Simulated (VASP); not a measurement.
VASP runs on Pt (fcc) share one base input (PBE GGA, plane waves, VASP's PBE PAW potentials (set 64)) and change the settings named in each case.

### KPOINTS
```
Automatic mesh
0
Gamma
14 14 14
0 0 0
```

### INCAR
```
LASPH = .TRUE.
ENCUT = 400   ! plane-wave cut-off (eV)
ISMEAR = 1   ! Methfessel-Paxton
ISIF = 2
LWAVE = .FALSE.
PREC = Accurate
ALGO = Normal
NELM = 100
SIGMA = 0.1   ! width (eV)
LMAXMIX = 6   ! l cut-off of mixed one-centre charges
SYSTEM = Pt
LREAL = .FALSE.
LCHARG = .FALSE.
EDIFF = 1E-6   ! SCF stop (eV)
GGA = PE   ! PBE
```

**POSCAR**
```
Pt
1
    0.0000000000     1.9600000000     1.9600000000
    1.9600000000     0.0000000000     1.9600000000
    1.9600000000     1.9600000000     0.0000000000
Pt
1
Direct
  0.0000000000   0.0000000000   0.0000000000
```

POTCAR, in this order: Pt (PBE.64 set). Program: vasp_std.

```csv
change,E(σ→0) (eV/atom),pressure (GPa),−TS (eV),irreducible k-points
base run,-6.0887,9.71,0.0003,104
KPOINTS 2×2×2 Γ-centred mesh,-1.4665,77.04,-0.0108,3
KPOINTS 3×3×3 Γ-centred mesh,-5.4304,18.87,-0.0031,4
KPOINTS 5×5×5 Γ-centred mesh,-5.7660,14.83,-0.0037,10
KPOINTS 8×8×8 Γ-centred mesh,-6.0665,9.19,-0.0008,29
KPOINTS 16×16×16 Γ-centred mesh,-6.0786,9.77,-0.0008,145
KPOINTS 17×17×17 Γ-centred mesh,-6.0831,9.86,-0.0014,165
KPOINTS 19×19×19 Γ-centred mesh,(withheld),(withheld),(withheld),220
```

Question: Fill in the missing entries.

Answer: 
- KPOINTS 19×19×19 Γ-centred mesh, E(σ→0) (eV/atom): -6.0809
- KPOINTS 19×19×19 Γ-centred mesh, pressure (GPa): 9.80
- KPOINTS 19×19×19 Γ-centred mesh, −TS (eV): -0.0009

Unless said otherwise, spin-orbit coupling is left out, though it shifts the bands of the heavy elements here.

Left out are runs that ran out of time, are held back, or changed the cell or the kind of run, fixed moments of cells without a moment, rows past the twelfth, gaps on odd meshes, pressures of charged cells and columns that move by less than the noise.

The compound is Pt in the fcc structure. The cell was not relaxed at this level.
